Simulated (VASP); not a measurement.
# YHg2 (P6/mmm) in VASP: vibrations by perturbation theory with PBEsol

Aim: the vibrations by perturbation theory of YHg2 with PBEsol.

Program: VASP 6.6.1. These are calculated values, not measurements. Logs are shortened: lines on timing, memory, paths and dates and some standing lists are left out, and cuts for length are marked.

## 1. The cell of the first run

The structure is hexagonal, space group P6/mmm (No. 191). Conventional cell: a = 4.832 Å, b = 4.832 Å, c = 3.417 Å, α = 90.00°, β = 90.00°, γ = 120.00°. Within 4.3 Å of Y (site symmetry 6/mmm) lie 12 Hg at 3.27 Å and 2 Y at 3.42 Å. Hg (site symmetry -6m2) has 5 Hg at 2.79 to 3.42 Å and 6 Y at 3.27 Å within 3.7 Å.

## 2. Vibrations by perturbation theory, PBEsol

Contents of INCAR:

```
ALGO = Normal ; EDIFF = 1E-8
ENCUT = 520 ; GGA = PS
IBRION = 8 ; ISIF = 2
ISMEAR = 0 ; LASPH = True
LCHARG = False ; LREAL = False
LWAVE = False ; NELM = 80
NSW = 1 ; PREC = Accurate
SIGMA = 0.15
```

Contents of KPOINTS:

```
k-points
0
Gamma
  8 8 10
```

Contents of POSCAR:

```
YHg2
1.0
    4.8317107820     -0.0000000001      0.0000000000
   -2.4158553909      4.1843842810      0.0000000000
    0.0000000000      0.0000000000      3.4173061330
Y Hg
1 2
Direct
    0.0000000000      0.0000000000      0.0000000000
    0.3333333333      0.6666666667      0.5000000000
    0.6666666667      0.3333333333      0.5000000000
```

Potentials or basis: VASP PAW PBE potentials, release 64 (Y_sv, Hg).

Command:

```bash
cat potpaw_PBE.64/Y_sv/POTCAR potpaw_PBE.64/Hg/POTCAR > POTCAR
mpirun -np 1 vasp_std > vasp.out
```

OUTCAR:

```text
EDIFF = 1E-8
   ENCUT = 520
   GGA = PS
   IBRION = 8
   ISIF = 2
   ISMEAR = 0
   LASPH = True
   LREAL = False
   NELM = 80
   NSW = 1
   PREC = Accurate

 ion  position               nearest neighbor table
   1  0.000  0.000  0.000-   2 3.27   3 3.27   2 3.27   3 3.27   2 3.27   2 3.27   3 3.27   3 3.27
                             3 3.27   3 3.27   2 3.27   2 3.27
   2  0.333  0.667  0.500-   3 2.79   3 2.79   3 2.79   1 3.27   1 3.27   1 3.27   1 3.27   1 3.27
                             1 3.27
   3  0.667  0.333  0.500-   2 2.79   2 2.79   2 2.79   1 3.27   1 3.27   1 3.27   1 3.27   1 3.27
                             1 3.27

  LATTYP: Found a hexagonal cell.
 ALAT       =     4.8317107820
 C/A-ratio  =     0.7072662846

  Lattice vectors:

 A1 = (   4.8317107820,  -0.0000000001,   0.0000000000)
 A2 = (  -2.4158553909,   4.1843842810,   0.0000000000)
 A3 = (   0.0000000000,   0.0000000000,   3.4173061330)

Analysis of symmetry for initial positions (statically):
=====================================================================
 Subroutine PRICEL returns:
 Original cell was already a primitive cell.

 Routine SETGRP: Setting up the symmetry group for a
 hexagonal supercell.

 Subroutine GETGRP returns: Found 24 space group operations
 (whereof 24 operations were pure point group operations)
 out of a pool of 24 trial point group operations.

The static configuration has the point symmetry D_6h.

Analysis of symmetry for dynamics (positions and initial velocities):
=====================================================================
 Subroutine PRICEL returns:
 Original cell was already a primitive cell.

 Routine SETGRP: Setting up the symmetry group for a
 hexagonal supercell.

 Subroutine GETGRP returns: Found 24 space group operations
 (whereof 24 operations were pure point group operations)
 out of a pool of 24 trial point group operations.

[... 757 lines left out ...]
 POSITION                                       TOTAL-FORCE (eV/Angst)
 -----------------------------------------------------------------------------------
      0.00000      0.00000      0.00000         0.000000      0.000000     -0.000000
     -0.00000      2.78959      1.70865        -0.000000      0.000000      0.000000
      2.41586      1.39479      1.70865         0.000000     -0.000000     -0.000000
 -----------------------------------------------------------------------------------
    total drift:                                0.000000     -0.000000     -0.000000

  FREE ENERGIE OF THE ION-ELECTRON SYSTEM (eV)
  ---------------------------------------------------
  free  energy   TOTEN  =        -9.5862419755 eV

  energy  without entropy=       -9.5663526534  energy(sigma->0) =       -9.57629731

[... ionic steps 2 to 3 ...]

--------------------------------------- Ionic step        4  -------------------------------------------

------------------------ aborting loop because EDIFF is reached ----------------------------------------
[... 11 lines left out ...]
[... ionic steps 8 to 8 ...]

--------------------------------------- Ionic step        9  -------------------------------------------

 Free energy of the ion-electron system (eV)
  ---------------------------------------------------
  ---------------------------------------------------
  free energy    TOTEN  =        -0.36574863 eV

  energy without entropy =       -0.36574863

------------------------ aborting loop because EDIFF is reached ----------------------------------------

 INTERNAL STRAIN TENSOR  FOR ION    2  DIRECTION 3   (eV/Angst):
 -----------------------------------------------------------------------------
     0.00029 -0.00000  0.00000
     0.00000  0.00029  0.00000
    -0.00000  0.00000 -0.00079

 INTERNAL STRAIN TENSOR FOR ION    3 for displacements in x,y,z  (eV/Angst):
          X           Y           Z          XY          YZ          ZX
  --------------------------------------------------------------------------------
  x     0.00000    -0.00000     0.00000     5.63363     0.00000     0.00000
  y     5.63363    -5.63363     0.00000    -0.00000     0.00000     0.00000
  z     0.00000     0.00000     0.00000     0.00000    -0.00000    -0.00000

 SECOND DERIVATIVES (NOT SYMMETRIZED)
 ------------------------------------
               1X          1Y          1Z          2X          2Y          2Z          3X          3Y          3Z
  1X    -3.699798   -0.000000    0.000000    1.849899    0.000000    0.000000    1.849899    0.000000    0.000000
  1Y    -0.000000   -3.699798    0.000000    0.000000    1.849899    0.000000    0.000000    1.849899    0.000000
  1Z     0.000000   -0.000000   -2.595138   -0.000000    0.000000    1.297569    0.000000   -0.000000    1.297569
  2X     1.816558    0.000000    0.000000   -8.146479   -0.000000    0.000000    6.329921    0.000000    0.000000
  2Y     0.000000    1.816558    0.000000   -0.000000   -8.146479    0.000000    0.000000    6.329921    0.000000
  2Z    -0.000000   -0.000000    1.293914   -0.000000   -0.000000   -1.252650    0.000000   -0.000000   -0.041263
  3X     1.816558    0.000000    0.000000    6.329921    0.000000    0.000000   -8.146479   -0.000000    0.000000
  3Y     0.000000    1.816558    0.000000    0.000000    6.329921    0.000000   -0.000000   -8.146479    0.000000
  3Z    -0.000000   -0.000000    1.293914    0.000000   -0.000000   -0.041263   -0.000000   -0.000000   -1.252650

 Eigenvectors and eigenvalues of the dynamical matrix
 ----------------------------------------------------

   1 f  =    4.199778 THz    26.387986 2PiTHz  140.089528 cm-1    17.368880 meV
             X         Y         Z           dx          dy          dz
      0.000000  0.000000  0.000000     0.000000   -0.000000    0.000000
     -0.000000  2.789590  1.708653     0.521380    0.477664    0.000000
      2.415855  1.394795  1.708653    -0.521380   -0.477664    0.000000
[... 43 lines left out ...]
   9 f/i=    0.012260 THz     0.077035 2PiTHz    0.408965 cm-1     0.050705 meV
             X         Y         Z           dx          dy          dz
      0.000000  0.000000  0.000000    -0.060887    0.418359    0.000000
     -0.000000  2.789590  1.708653    -0.092289    0.634127    0.000000
      2.415855  1.394795  1.708653    -0.092289    0.634127    0.000000

--------------------------------------------------------------------------------------------------------

 ELASTIC MODULI CONTR FROM IONIC RELAXATION (kBar)
 Direction    XX          YY          ZZ          XY          YZ          ZX
 --------------------------------------------------------------------------------
 XX        -101.6810    101.6810      0.0000     -0.0000      0.0000      0.0000
 YY         101.6810   -101.6810      0.0000     -0.0000     -0.0000     -0.0000
 ZZ           0.0000      0.0000      0.0000      0.0000      0.0000      0.0000
 XY          -0.0000     -0.0000      0.0000   -101.6810     -0.0000     -0.0000
 YZ           0.0000     -0.0000      0.0000     -0.0000     -0.0000     -0.0000
 ZX           0.0000     -0.0000      0.0000     -0.0000     -0.0000     -0.0000
 --------------------------------------------------------------------------------
```

OSZICAR:

```text
N       E                     dE             d eps       ncg     rms          rms(c)
DAV:   1     0.247793505289E+03    0.24779E+03   -0.18120E+04  2520   0.163E+03
DAV:   2     0.184107055405E+00   -0.24761E+03   -0.24118E+03  2645   0.406E+02
[... 109 lines left out ...]
RMM:  23    -0.365748626548E+00    0.48194E-09   -0.28886E-07  2418   0.938E-05    0.273E-07
RMM:  24    -0.365748626775E+00   -0.22676E-09   -0.28419E-07  2345   0.937E-05    0.202E-07
RMM:  25    -0.365748626853E+00   -0.77811E-10   -0.28419E-07  2305   0.937E-05    0.184E-07
RMM:  26    -0.365748626797E+00    0.56245E-10   -0.28182E-07  2266   0.937E-05    0.210E-07
RMM:  27    -0.365748626716E+00    0.80553E-10   -0.29466E-07  2190   0.937E-05    0.171E-07
RMM:  28    -0.365748626911E+00   -0.19458E-09   -0.28659E-07  2133   0.937E-05    0.188E-07
 Linear response finished
```

Run time: 11 min. Hardware: 1 thread of Intel Xeon 6975P-C (Granite Rapids), shared host; peak memory 0.88 GiB.

Results:

- Highest phonon frequency at Γ: 140 cm⁻¹

Phonon frequencies in cm⁻¹ (negative: imaginary):
| q point | frequencies |
| --- | --- |
| (0.000, 0.000, 0.000) | 0 0 0 41 98 117 117 140 140 |

Caveat: spin-orbit coupling is left out, which moves the levels of the heavy elements.
